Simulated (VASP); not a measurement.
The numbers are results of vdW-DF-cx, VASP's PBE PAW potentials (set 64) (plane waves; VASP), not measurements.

VASP input:

File POSCAR:
```
TaC
1
    0.0000000000     2.2275637801     2.2275637801
    2.2275637801     0.0000000000     2.2275637801
    2.2275637801     2.2275637801     0.0000000000
Ta C
1 1
Direct
  0.0000000000   0.0000000000   0.0000000000
  0.5000000000   0.5000000000   0.5000000000
```

### INCAR
```
! general
SYSTEM   = TaC
PREC     = Accurate
ENCUT    = 520   ! plane-wave cut-off (eV)
LREAL    = .False.   ! projection in real space or not
LASPH    = .True.   ! aspherical one-centre terms
ICHARG   = 11

! electronic loop
EDIFF    = 1E-7
NELM     = 100   ! most electronic steps
ALGO     = Normal   ! blocked Davidson
LMAXMIX  = 6   ! l cut-off of mixed one-centre charges

! smearing
ISMEAR   = 0
SIGMA    = 0.05   ! width (eV)

! functional
GGA      = CX
LUSE_VDW = .True.
AGGAC    = 0.0

! output
LWAVE    = .False.
LCHARG   = .False.
LORBIT   = 11
```

### KPOINTS
```
k-points along high-symmetry lines
15
Line-mode
Reciprocal
  0.000000   0.000000   0.000000 ! GAMMA
  0.500000   0.000000   0.500000 ! X

  0.500000   0.000000   0.500000 ! X
  0.625000   0.250000   0.625000 ! U

  0.375000   0.375000   0.750000 ! K
  0.000000   0.000000   0.000000 ! GAMMA

  0.000000   0.000000   0.000000 ! GAMMA
  0.500000   0.500000   0.500000 ! L

  0.500000   0.500000   0.500000 ! L
  0.500000   0.250000   0.750000 ! W

  0.500000   0.250000   0.750000 ! W
  0.500000   0.000000   0.500000 ! X
```

POTCAR, in this order: Ta_pv C (PBE.64 set). Program: vasp_std. Read from the step before: CHGCAR.

The resulting files:

### OUTCAR
```
 ion  position               nearest neighbor table
   1  0.000  0.000  0.000-   2 2.23   2 2.23   2 2.23   2 2.23   2 2.23   2 2.23
   2  0.500  0.500  0.500-   1 2.23   1 2.23   1 2.23   1 2.23   1 2.23   1 2.23
  LATTYP: Found a face centered cubic cell.
 ALAT       =     4.4551275602
 Subroutine PRICEL returns:
 Original cell was already a primitive cell.
 Subroutine GETGRP returns: Found 48 space group operations
The static configuration has the point symmetry O_h .
The dynamic configuration has the point symmetry O_h .
 Subroutine INISYM returns: Found 48 space group operations
   k-points           NKPTS =     90   k-points in BZ     NKDIM =     90   number of bands    NBANDS=     11
   number of dos      NEDOS =    301   number of ions     NIONS =      2
   total plane-waves  NPLWV =  13824
   dimension x,y,z NGX =    24 NGY =   24 NGZ =   24
   dimension x,y,z NGXF=    48 NGYF=   48 NGZF=   48
   ions per type =               1   1
   PREC   = accura    normal or accurate (medium, high low for compatibility)
   ISTART =      0    job   : 0-new  1-cont  2-samecut
   ICHARG =     11    charge: 1-file 2-atom 10-const
   ISPIN  =      1    spin polarized calculation?
   LNONCOLLINEAR =      F non collinear calculations
   LSORBIT =      F    spin-orbit coupling
   INIWAV =      1    electr: 0-lowe 1-rand  2-diag
   ENCUT  =  520.0 eV  38.22 Ry    6.18 a.u.   5.86  5.86  5.86*2*pi/ulx,y,z
   NELM   =    100;   NELMIN=  2; NELMDL= -5     # of ELM steps
   EDIFF  = 0.1E-06   stopping-criterion for ELM
   LREAL  =      F    real-space projection
   NLSPLINE    = F    spline interpolate recip. space projectors
   LMAXMIX     =    6 max onsite mixed and CHGCAR
   VOSKOWN=      0    Vosko Wilk Nusair interpolation
   EDIFFG = 0.1E-05   stopping-criterion for IOM
   NSW    =      0    number of steps for IOM
   NBLOCK =      1;   KBLOCK =      1    inner block; outer block
   IBRION =     -1    ionic relax: 0-MD 1-quasi-New 2-CG
   NFREE  =      0    steps in history (QN), initial steepest desc. (CG)
   ISIF   =      2    stress and relaxation
   ISYM   =      2    0-nonsym 1-usesym 2-fastsym
   TEIN   =    0.0    initial temperature
   TEBEG  =    0.0;   TEEND  =   0.0 temperature during run
...
```

OSZICAR:
```
       N       E                     dE             d eps       ncg     rms          rms(c)
DAV:   1     0.838295157540E+02    0.83830E+02   -0.84710E+03  1980   0.134E+03
DAV:   2    -0.131967563509E+02   -0.97026E+02   -0.92549E+02  2284   0.316E+02
DAV:   3    -0.161356996199E+02   -0.29389E+01   -0.27611E+01  2579   0.466E+01
DAV:   4    -0.162049092526E+02   -0.69210E-01   -0.66750E-01  2352   0.546E+00
DAV:   5    -0.162064764649E+02   -0.15672E-02   -0.15493E-02  2545   0.620E-01
DAV:   6    -0.162065171680E+02   -0.40703E-04   -0.40702E-04  2454   0.809E-02
DAV:   7    -0.162065185589E+02   -0.13909E-05   -0.13909E-05  2501   0.115E-02
DAV:   8    -0.162065185901E+02   -0.31198E-07   -0.30494E-07  1928   0.198E-03
   1 F= -.16206519E+02 E0= -.16205977E+02  d E =-.108345E-02
```

**OUTCAR**
```
 val. band max:        7.6075204940   @ k =   0.0357   0.0357   0.0357

 cond. band min:       7.6663808534   @ k =   0.5000   0.1250   0.6250



 k-point     1 :       0.0000    0.0000    0.0000
  band No.  band energies     occupation
      1     -26.7620      2.00000
      2     -26.7620      2.00000
      3     -26.7620      2.00000
      4      -6.5006      2.00000
      5       6.9379      2.00000
      6       6.9379      2.00000
      7       6.9379      2.00000
      8       7.8370      0.00000
      9       7.8370      0.00000
     10       7.8370      0.00000
     11       8.9422      0.00000

 k-point     2 :       0.0357    0.0000    0.0357
  band No.  band energies     occupation
      1     -26.7710      2.00000
      2     -26.7652      2.00000
      3     -26.7652      2.00000
      4      -6.4521      2.00000
      5       6.7770      2.00000
      6       6.7770      2.00000
      7       6.8766      2.00000
      8       7.1272      2.00000
      9       8.0637      0.00000
     10       8.0637      0.00000
     11       8.9627      0.00000

 k-point     3 :       0.0714    0.0000    0.0714
  band No.  band energies     occupation
      1     -26.7973      2.00000
      2     -26.7745      2.00000
      3     -26.7745      2.00000
      4      -6.3097      2.00000
      5       6.0913      2.00000
      6       6.4990      2.00000
      7       6.4990      2.00000
      8       6.7018      2.00000
      9       8.5357      0.00000
     10       8.5357      0.00000
     11       9.0236      0.00000

 k-point     4 :       0.1071    0.0000    0.1071
  band No.  band energies     occupation
      1     -26.8391      2.00000
      2     -26.7895      2.00000
      3     -26.7895      2.00000
      4      -6.0821      2.00000
      5       5.0893      2.00000
      6       6.2482      2.00000
      7       6.2482      2.00000
      8       6.4370      2.00000
      9       9.0998      0.00000
     10       9.0998      0.00000
...
```

The density is held fixed in this step, so its total energy and stress have no physical meaning. Unless said otherwise, spin-orbit coupling is left out, though it shifts the bands of the heavy elements here.

The compound is TaC in the rock salt structure. It was relaxed first. The electron count is odd and the run is not spin-polarised, which forces a metal.
